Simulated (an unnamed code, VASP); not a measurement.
# ZrSe2: VASP beside the unnamed code

Wanted: the spread between two codes on one cell, functional and k mesh. Of the first pair: The structure shown is the start of the unnamed-code relaxation below; VASP solves that cell, so the two are compared at the walk's first step.

Main program and level: unnamed code; plane waves, with VASP 6.6.1 beside it; PBE with D3(BJ).

## 1. Set-up

It takes space group P-3m1 (No. 164, trigonal). Conventional cell: a = 3.840 Å, b = 3.840 Å, c = 6.140 Å, α = 90.00°, β = 90.00°, γ = 120.00°. Nearest to Se lie 3 Zr at 2.72 Å. Nearest to Zr lie 6 Se at 2.72 Å. Farther neighbours and most contacts between anions are not listed.

## 2. The unnamed code: relaxation, PBE with D3(BJ)

The unnamed code runs on its default PAW (the set named soft_2) files.

The two programs are compared at the cell with which this relaxation starts, whose forces are those of its first step.

Contents of input.yaml:

```yaml
crystal:
  lattice:
    - [3.84, 0.0, 0.0]
    - [-1.92, 3.3255375505, 0.0]
    - [0.0, 0.0, 6.14]
  atoms:
    - { symbol: Se, position: [0.3333333333, 0.6666666667, 0.0] }
    - { symbol: Zr, position: [0.0, 0.0, 0.2573289902] }
    - { symbol: Se, position: [0.6666666667, 0.3333333333, 0.5146579805] }
kpoints:
  mp_grid: { grid: [8, 8, 4] }
scf:
  occupations: { method: fixed }
  max_iter: 120
hamiltonian:
  xc: pbe
  dispersion: d3bj
output: {}
relax:
  f_tol: 0.01
  max_steps: 40
  cell: { fix: [a, b, angles] }
```

Started as:

```sh
dft run input.yaml --threads 4 --pin off --max-ram 10240MiB --backend cpu --events-out ev --progress --plain --runs-dir out
```

Numbers of over 12 decimals in the logs are rounded to 6 here.

The program printed:

```text
Engine: dft, x86_64-unknown-linux-gnu
Pseudopotentials: kind: paw
Pseudopotential: Se, paw, valence charge 16, recommended cutoff 420 eV (normal), Se.paw
Pseudopotential: Zr, paw, valence charge 12, recommended cutoff 420 eV (normal), Zr.paw
Functional definition: PBE
  parameter kappa = 0.804
  parameter beta = 0.066725
  exchange = pbe_x(kappa = kappa, mu = beta*pi^2/3)
  correlation = pbe_c(beta = beta)
Crystal: 3 atoms, lattice volume = 78.408 Å³
Basis set: ecut = 420 eV, 1545 PW (Γ), exchange–correlation on 54×54×90 points (8 copies of the dense FFT grid, shifted against one another)
Bands: 27, of which v1, the nominal top of the filled ones, is band 22 counted from 1 (21 counted from 0)
Symmetry: 12 space group operations
Space group: P-3m1 (ITA 164), of the structure as read, at distance tolerance 4.3e-5 Å
k-points: 35 of 256
Non-local potential: Se, projectors of the file, l = 0: 2, l = 1: 2, l = 2: 3, l = 3: 1
Non-local potential: Zr, projectors of the file, l = 0: 3, l = 1: 2, l = 2: 2, l = 3: 2
PAW form: soft (Blöchl's): semilocal exchange-correlation on the pseudo side does not see the compensation charge
PAW one-centre angular grid: Se, 590 points (default); XC on 64 Gauss nodes
PAW one-centre angular grid: Zr, 590 points (default); XC on 64 Gauss nodes
Initial density: superposition of atomic densities (neutral atoms: chi_scale 0, normalization atom), corrected by the library's trained network
Initial wavefunctions: pseudopotential atomic-orbital guess
Functional: x = pbe(κ = 0.804, μ = 0.219515), c = pbe(β = 0.066725)
SCF iter   1: F=—  HF=-15127.158730 eV  |F-HF|=—  |Δ(HF+E_count)|=         —  Δρ=1.14e-3  dr2=7.37e-4  ethr=1.77e-3  ⟨swp⟩=4.0  Hψ=3384  notcnv=0  defer=56
preconditioner: auto → Resta (q_TF=auto, 2.478 Å⁻¹)  ε∞=5.7  [insulator: Δε(μ)=0.265 eV  Ē_g=7.705 eV  n_scr=22 (ndim 8)  ℏωp=16.8 eV  f_vac=0.054  ε∞_Penn≈5.7]
SCF iter   2: F=—  HF=-15127.158513 eV  |F-HF|=—  |Δ(HF+E_count)|=   2.17e-4  Δρ=6.25e-4  dr2=1.92e-4  ethr=1.68e-6  ⟨swp⟩=2.0  Hψ=2065  notcnv=0  defer=105
SCF iter   3: F=—  HF=-15127.158663 eV  |F-HF|=—  |Δ(HF+E_count)|=   1.50e-4  Δρ=1.94e-4  dr2=5.53e-5  ethr=4.37e-7  ⟨swp⟩=2.0  Hψ=1702  notcnv=0  defer=62
automatic band count: iteration 3 solves 26 bands in place of 27: the levels show a gap, and the empty bands left out lie too high to hold charge; the band table lists the bands solved (type scf.n_extra_bands for more)
SCF iter   4: F=—  HF=-15127.158654 eV  |F-HF|=—  |Δ(HF+E_count)|=   9.06e-6  Δρ=7.56e-5  dr2=4.38e-6  ethr=1.26e-7  ⟨swp⟩=2.0  Hψ=1645  notcnv=0  defer=1
SCF iter   5: F=—  HF=-15127.158658 eV  |F-HF|=—  |Δ(HF+E_count)|=   4.06e-6  Δρ=2.37e-5  dr2=4.27e-7  ethr=9.96e-9  ⟨swp⟩=2.0  Hψ=1645  notcnv=0  defer=1
SCF iter   6: F=—  HF=-15127.158657 eV  |F-HF|=—  |Δ(HF+E_count)|=   6.25e-7  Δρ=1.28e-5  dr2=1.43e-7  ethr=2.27e-10  ⟨swp⟩=4.9  Hψ=3464  notcnv=0
SCF iter   7: F=-15127.158657 eV  HF=-15127.158657 eV  |F-HF|=1.12e-8  |Δ(HF+E_count)|=   3.72e-9  Δρ=3.58e-6  dr2=1.02e-8  ethr=2.27e-10  ⟨swp⟩=4.2  Hψ=3317  notcnv=0
SCF 1 converged in 7 iterations: F = -15127.158657 eV  dr2 = 1.02e-8
  greatest PAW one-centre occupation: 1.000 electrons in one spin orbital (limit 2), on the Se atom at site 2 (counted from 0), in its partial waves of l = 2
relax step   1: F+E_penalty+E_count = -15127.15865703 eV  Δ(F+E_penalty+E_count) = +0.000e0 eV  max|allowed force component| = 2.257e-1 eV/Å  Δτ_max = 0.0000 Å  P = -3.512 GPa  Ω = 78.408 Å³  fix = [a, b, alpha, beta, gamma]  reactions: a -4.129, b -4.129 GPa  (7 SCF iters, dr2 threshold 1.00e-7 eV, accepted)
[...]
relax step   3: F+E_penalty+E_count = -15127.16850302 eV  Δ(F+E_penalty+E_count) = -9.846e-3 eV  max|allowed force component| = 1.271e-2 eV/Å  Δτ_max = 0.0068 Å  P = -2.503 GPa  Ω = 77.545 Å³  energy of the carried Pulay correction = +7.999e-5 eV  fix = [a, b, alpha, beta, gamma]  reactions: a -3.383, b -3.383 GPa  (9 SCF iters, accepted)
[...]
relax step   4: F+E_penalty+E_count = -15127.17154709 eV  Δ(F+E_penalty+E_count) = -3.044e-3 eV  max|allowed force component| = 3.152e-4 eV/Å  Δτ_max = 0.0260 Å  P = -2.101 GPa  Ω = 75.950 Å³  energy of the carried Pulay correction = +2.302e-4 eV  fix = [a, b, alpha, beta, gamma]  reactions: a -3.223, b -3.223 GPa  (7 SCF iters, dr2 threshold 3.00e-7 eV, accepted)
[...]
relax step   5: F+E_penalty+E_count = -15127.17162749 eV  Δ(F+E_penalty+E_count) = -8.040e-5 eV  max|allowed force component| = 5.450e-4 eV/Å  Δτ_max = 0.0049 Å  P = -2.171 GPa  Ω = 76.233 Å³  energy of the carried Pulay correction = +2.034e-4 eV  fix = [a, b, alpha, beta, gamma]  reactions: a -3.247, b -3.247 GPa  (6 SCF iters, dr2 threshold 5.17e-8 eV, accepted)
[...]
relax step   6: F+E_penalty+E_count = -15127.17143442 eV  Δ(F+E_penalty+E_count) = +1.931e-4 eV  max|allowed force component| = 6.680e-4 eV/Å  Δτ_max = 0.0000 Å  P = -2.172 GPa  Ω = 76.233 Å³  fix = [a, b, alpha, beta, gamma]  reactions: a -3.247, b -3.247 GPa  stress off target by 2.05e-2 GPa on what of the cell is left free  SCF on the basis re-selected at this cell (its energy is not comparable with the rows above)  (6 SCF iters)
basis re-selected at this cell: Δ(F+E_penalty+E_count) = +1.931e-4 eV, ΔP = -0.000 GPa vs the last step (what re-selecting the basis moved, of the pressure what is left beyond the Pulay correction that the steps carried, after the strain that the cell walked since its last selection, with what the two solves' SCF thresholds leave and, on support functions, any second-order correction that the steps lacked; it is no measure of the basis error at this ecutwfc). The dense FFT grid was sized anew with the basis: this SCF ran on 27×27×40 points, the steps before it on 27×27×45, so part of this shift can come from that change (see relax.cell in the input reference). [rest of the remark cut]
SCF converged after 6 iterations
Free energy (F): -15127.171434 eV
Harris-Foulkes:  -15127.171434 eV  (|F-HF|=7.28e-12)
Internal energy: -15127.171434 eV  (E = F + TS)
E sigma→0 (E₀):  -15127.171434 eV
Fermi energy:    9.218210 eV
--- Per-component energies (eV) ---
  E_band       = -887.311184
  E_kinetic    = 569.402937
  E_local      = -5732.114983  (includes V_loc(G=0)·N_el)
  E_nonlocal   = -1114.006044
  E_hartree    = 2709.067941
  E_xc         = -370.914936
  E_vxc        = -388.301079  (∫ρ·V_xc dr)
  E_paw        = -6775.317153  (= ΣΔE_a)
  E_vpaw       = 359.573320  (= ΣTr[D̂ρ^β])
  E_aug_tail   = -0.001168  (compensation charges beyond the density's cutoff)
  E_ewald      = -4412.124734
  E_disp       = -1.163294  (pairwise vdW)
  E_smearing   = -0.000000  (= −TS)
  E_closure    = -0.000000  (closes the sum)
  Σ components = -15127.171434   (vs F -15127.171434, Δ=0.00e0)
--- Forces (eV/Å), atoms counted from 1 ---
  atom   1  Se    -0.00000000    -0.00000000    -0.00066798
  atom   2  Zr    -0.00000000    -0.00000000     0.00000000
  atom   3  Se     0.00000000     0.00000000     0.00066798
  max |Σ_I F_I| component: 4.63e-18 eV/Å
--- Stress (GPa, compression-positive) ---
       -3.247123      -0.000000       0.000000
        0.000000      -3.247123      -0.000000
        0.000000      -0.000000      -0.020477
  P = ⅓ Tr σ = -2.1716 GPa (-21.716 kbar)
--- Relaxed structure (5 steps of the walk, 4 accepted, 1 SCFs on fresh bases) ---
  F+E_penalty+E_count = -15127.17143442 eV   max|allowed force component| = 6.680e-4 eV/Å   (the final SCF, on the basis selected at the relaxed cell)
  cell:  # Å, volume = 76.2325 Å³
    - [3.840000, 0, 0]
    - [-1.920000, 3.325538, 0]
    - [0, 0, 5.969627]
  atoms:
    - { symbol: Se, position: [0.333333, 0.666667, -0.00234131] }
    - { symbol: Zr, position: [0, 0, 0.257329] }
    - { symbol: Se, position: [0.666667, 0.333333, 0.516999] }
```

Wall time 3.9 s (4 threads of AMD EPYC 9R14 (Zen 4), shared host); peak memory 0.51 GiB.

In the SCF lines HF is the Harris–Foulkes energy and dr2 the Hartree energy of the density residual, in eV; the loop may stop once dr2 is under the threshold and the program's other checks hold. Hψ counts applications of the Hamiltonian.

## 3. VASP: single point, PBE with D3(BJ), start cell, pair 1

The same cell, functional and mesh now go to VASP, with its own data sets.

Lines of VASP's logs that name or quote its potential files are left out.

Contents of INCAR:

```
SYSTEM = ZrSe2
PREC = Accurate
ENCUT = 400
EDIFF = 1E-06
NELM = 120
ISMEAR = 0
SIGMA = 0.01
LREAL = .FALSE.
ALGO = Normal
GGA = PE
IVDW = 12
NBANDS = 18
LASPH = .TRUE.
LORBIT = 11
LWAVE = .FALSE.
LCHARG = .FALSE.
ISIF = 2
GGA_COMPAT = .FALSE.
EFERMI = MIDGAP
```

Contents of POSCAR:

```
ZrSe2
1.0
    3.8400000000      0.0000000000      0.0000000000
   -1.9200000000      3.3255380000      0.0000000000
    0.0000000000      0.0000000000      6.1400000000
Se Zr
2 1
Direct
    0.3333332832      0.6666665664      0.0000000000
    0.6666667168      0.3333334336      0.5146579805
    0.0000000000      0.0000000000      0.2573289902
```

Contents of KPOINTS:

```
Automatic mesh
0
Gamma
8 8 4
0 0 0
```

The projector-augmented-wave data sets are Se and Zr_sv (PBE family, release 64).

Started as:

```sh
mpirun -np 1 vasp_std
```

The program printed:

```text
[banner, memory and clock lines left out]
running    1 mpi-ranks, on    1 nodes
 distrk:  each k-point on    1 cores,    1 groups
 distr:  one band on    1 cores,    1 groups

 POSCAR found type information on POSCAR SeZr
 POSCAR found :  2 types and       3 ions
 LDA part: xc-table for (Slater+PW92), standard interpolation
 POSCAR, INCAR and KPOINTS ok, starting setup
 FFT: planning ... GRIDC
 FFT: planning ... GRID_SOFT
 FFT: planning ... GRID
 WAVECAR not read
 entering main loop
       N       E                     dE             d eps       ncg     rms          rms(c)
DAV:   1     0.145405659039E+03    0.14541E+03   -0.10381E+04  1260   0.989E+02
DAV:   2    -0.106795203459E+02   -0.15609E+03   -0.15291E+03  1660   0.263E+02
DAV:   3    -0.210600669600E+02   -0.10381E+02   -0.10345E+02  2098   0.566E+01
DAV:   4    -0.212953909999E+02   -0.23532E+00   -0.23500E+00  1784   0.812E+00
DAV:   5    -0.213020688973E+02   -0.66779E-02   -0.66764E-02  1866   0.104E+00    0.122E+01
DAV:   6    -0.196127890486E+02    0.16893E+01   -0.61235E+00  1452   0.131E+01    0.486E+00
DAV:   7    -0.195606796394E+02    0.52109E-01   -0.43266E-01  1556   0.365E+00    0.251E+00
DAV:   8    -0.195575546039E+02    0.31250E-02   -0.94261E-02  1642   0.182E+00    0.472E-01
DAV:   9    -0.195588042448E+02   -0.12496E-02   -0.10010E-02  1510   0.688E-01    0.239E-01
DAV:  10    -0.195591269004E+02   -0.32266E-03   -0.87992E-04  1906   0.231E-01    0.884E-02
DAV:  11    -0.195591065942E+02    0.20306E-04   -0.37488E-05  1564   0.377E-02    0.249E-02
DAV:  12    -0.195591165253E+02   -0.99311E-05   -0.21814E-05  1394   0.285E-02    0.890E-03
DAV:  13    -0.195591176614E+02   -0.11360E-05   -0.20541E-06  1530   0.836E-03    0.228E-03
DAV:  14    -0.195591176632E+02   -0.17781E-08   -0.30433E-07   826   0.307E-03
   1 F= -.20687251E+02 E0= -.20687251E+02  d E =-.443116E-72
```

(Continued in part 2 of 2.)

[Lines on the potential files, build, host, timing and source positions are cut from VASP's logs without a mark.]

[Logs are printed without paths, hosts, clocks, repeated set-up lines and the standing remarks that a program may print on its own settings, such as how far it seeks lower states.]

[Hosts, paths, dates, database ids (printed as entryN), source tags and the programs' standing remarks are cut or masked in the printed files.]

[VASP runs that did not converge can be left out without a line of their own.]
